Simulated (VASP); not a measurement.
# C: binding between layers

C, P6_3/mmc (no. 194), 4 atoms in the cell. R2SCAN with D4; PAW potentials C (PBE set).

## Input

INCAR:
```
SYSTEM = C
PREC     = Accurate       ! precision mode
ENCUT    = 520            ! plane-wave cutoff, eV
EDIFF    = 1E-6           ! SCF threshold, eV
ISMEAR   = 0              ! smearing method
SIGMA    = 0.02           ! smearing width, eV
LREAL    = .False.        ! projectors in reciprocal space
LASPH    = .True.         ! aspherical terms in the spheres
GGA_COMPAT= .False.      
ALGO     = Normal         ! electronic algorithm
NELM     = 150            ! most SCF steps
ISIF     = 2              ! what is computed and relaxed
LWAVE    = .False.        ! write WAVECAR
LCHARG   = .False.        ! write CHGCAR
METAGGA  = R2SCAN         ! meta-GGA
IVDW     = 13             ! dispersion correction
VDW_S6   = 1.0          
VDW_S8   = 0.6018749    
VDW_A1   = 0.51559235   
VDW_A2   = 5.77342911   
LMIXTAU  = .True.       
KPAR     = 4             
```

KPOINTS.step1:
```
k-points
0
Gamma
  8 8 4
```

KPOINTS.step4:
```
k-points
0
Gamma
  8 8 3
```

KPOINTS.step10:
```
k-points
0
Gamma
  8 8 2
```

KPOINTS.step11:
```
k-points
0
Gamma
  8 8 1
```

POSCAR.step1:
```
C
1.0
    2.4610000000      0.0000000000      0.0000000000
   -1.2305000000      2.1312885187      0.0000000000
    0.0000000000      0.0000000000      5.8080000000
C
4
Direct
    0.0000000000      0.0000000000      0.2887396690
    0.0000000000      0.0000000000      0.7887396690
    0.3333333330      0.6666666670      0.2887396690
    0.6666666670      0.3333333330      0.7887396690
```

POSCAR.step2:
```
C
1.0
    2.4610000000      0.0000000000      0.0000000000
   -1.2305000000      2.1312885187      0.0000000000
    0.0000000000      0.0000000000      6.1080000000
C
4
Direct
    0.0000000000      0.0000000000      0.2745579570
    0.0000000000      0.0000000000      0.7745579570
    0.3333333330      0.6666666670      0.2745579570
    0.6666666670      0.3333333330      0.7745579570
```

POSCAR.step3:
```
C
1.0
    2.4610000000      0.0000000000      0.0000000000
   -1.2305000000      2.1312885187      0.0000000000
    0.0000000000      0.0000000000      6.4080000000
C
4
Direct
    0.0000000000      0.0000000000      0.2617041200
    0.0000000000      0.0000000000      0.7617041200
    0.3333333330      0.6666666670      0.2617041200
    0.6666666670      0.3333333330      0.7617041200
```

POSCAR.step4:
```
C
1.0
    2.4610000000      0.0000000000      0.0000000000
   -1.2305000000      2.1312885187      0.0000000000
    0.0000000000      0.0000000000      6.7080000000
C
4
Direct
    0.0000000000      0.0000000000      0.2500000000
    0.0000000000      0.0000000000      0.7500000000
    0.3333333330      0.6666666670      0.2500000000
    0.6666666670      0.3333333330      0.7500000000
```

POSCAR.step5:
```
C
1.0
    2.4610000000      0.0000000000      0.0000000000
   -1.2305000000      2.1312885187      0.0000000000
    0.0000000000      0.0000000000      7.0080000000
C
4
Direct
    0.0000000000      0.0000000000      0.2392979450
    0.0000000000      0.0000000000      0.7392979450
    0.3333333330      0.6666666670      0.2392979450
    0.6666666670      0.3333333330      0.7392979450
```

POSCAR.step6:
```
C
1.0
    2.4610000000      0.0000000000      0.0000000000
   -1.2305000000      2.1312885187      0.0000000000
    0.0000000000      0.0000000000      7.3080000000
C
4
Direct
    0.0000000000      0.0000000000      0.2294745480
    0.0000000000      0.0000000000      0.7294745480
    0.3333333330      0.6666666670      0.2294745480
    0.6666666670      0.3333333330      0.7294745480
```

POSCAR.step7:
```
C
1.0
    2.4610000000      0.0000000000      0.0000000000
   -1.2305000000      2.1312885187      0.0000000000
    0.0000000000      0.0000000000      7.7080000000
C
4
Direct
    0.0000000000      0.0000000000      0.2175661650
    0.0000000000      0.0000000000      0.7175661650
    0.3333333330      0.6666666670      0.2175661650
    0.6666666670      0.3333333330      0.7175661650
```

POSCAR.step8:
```
C
1.0
    2.4610000000      0.0000000000      0.0000000000
   -1.2305000000      2.1312885187      0.0000000000
    0.0000000000      0.0000000000      8.3080000000
C
4
Direct
    0.0000000000      0.0000000000      0.2018536350
    0.0000000000      0.0000000000      0.7018536350
    0.3333333330      0.6666666670      0.2018536350
    0.6666666670      0.3333333330      0.7018536350
```

POSCAR.step9:
```
C
1.0
    2.4610000000      0.0000000000      0.0000000000
   -1.2305000000      2.1312885187      0.0000000000
    0.0000000000      0.0000000000      9.1080000000
C
4
Direct
    0.0000000000      0.0000000000      0.1841238470
    0.0000000000      0.0000000000      0.6841238470
    0.3333333330      0.6666666670      0.1841238470
    0.6666666670      0.3333333330      0.6841238470
```

POSCAR.step10:
```
C
1.0
    2.4610000000      0.0000000000      0.0000000000
   -1.2305000000      2.1312885187      0.0000000000
    0.0000000000      0.0000000000     12.7080000000
C
4
Direct
    0.0000000000      0.0000000000      0.1319641170
    0.0000000000      0.0000000000      0.6319641170
    0.3333333330      0.6666666670      0.1319641170
    0.6666666670      0.3333333330      0.6319641170
```

POSCAR.step11:
```
C
1.0
    2.4610000000      0.0000000000      0.0000000000
   -1.2305000000      2.1312885187      0.0000000000
    0.0000000000      0.0000000000     22.7080000000
C
4
Direct
    0.0000000000      0.0000000000      0.0738506250
    0.0000000000      0.0000000000      0.5738506250
    0.3333333330      0.6666666670      0.0738506250
    0.6666666670      0.3333333330      0.5738506250
```

Commands (each step's output is kept before the next begins):
```
cat potpaw_PBE.64/C/POTCAR > POTCAR
cp KPOINTS.step1 KPOINTS
cp POSCAR.step1 POSCAR
mpirun -np 4 vasp_std > vasp.out
rm WAVECAR CHG
cp POSCAR.step2 POSCAR
mpirun -np 4 vasp_std > vasp.out
rm WAVECAR CHG
cp POSCAR.step3 POSCAR
mpirun -np 4 vasp_std > vasp.out
rm WAVECAR CHG
cp KPOINTS.step4 KPOINTS
cp POSCAR.step4 POSCAR
mpirun -np 4 vasp_std > vasp.out
rm WAVECAR CHG
cp POSCAR.step5 POSCAR
mpirun -np 4 vasp_std > vasp.out
rm WAVECAR CHG
cp POSCAR.step6 POSCAR
mpirun -np 4 vasp_std > vasp.out
rm WAVECAR CHG
cp POSCAR.step7 POSCAR
mpirun -np 4 vasp_std > vasp.out
rm WAVECAR CHG
cp POSCAR.step8 POSCAR
mpirun -np 4 vasp_std > vasp.out
rm WAVECAR CHG
cp POSCAR.step9 POSCAR
mpirun -np 4 vasp_std > vasp.out
rm WAVECAR CHG
cp KPOINTS.step10 KPOINTS
cp POSCAR.step10 POSCAR
mpirun -np 4 vasp_std > vasp.out
rm WAVECAR CHG
cp KPOINTS.step11 KPOINTS
cp POSCAR.step11 POSCAR
mpirun -np 4 vasp_std > vasp.out
```

## Result

- Binding energy, rigid layers (meV/Å²): 21
- Best gap between layers (Å): 3.4

Rigid layers pulled apart:

| Gap (Å) | Energy (meV/Å² a gap) | Dispersion term (eV/cell) |
|---|---|---|
| 2.90 | -7.19 | -0.3457 |
| 3.05 | -15.89 | -0.3310 |
| 3.20 | -19.85 | -0.3172 |
| 3.35 | -20.93 | -0.3043 |
| 3.50 | -20.38 | -0.2919 |
| 3.65 | -18.94 | -0.2800 |
| 3.85 | -16.47 | -0.2647 |
| 4.15 | -12.68 | -0.2435 |
| 4.55 | -8.58 | -0.2191 |
| 6.35 | -1.57 | -0.1638 |
| 11.35 | 0.00 | -0.1471 |

VASP 6.6.1 took 218 s on 4 cores (Intel Xeon Platinum 8488C (Sapphire Rapids)), a shared host.
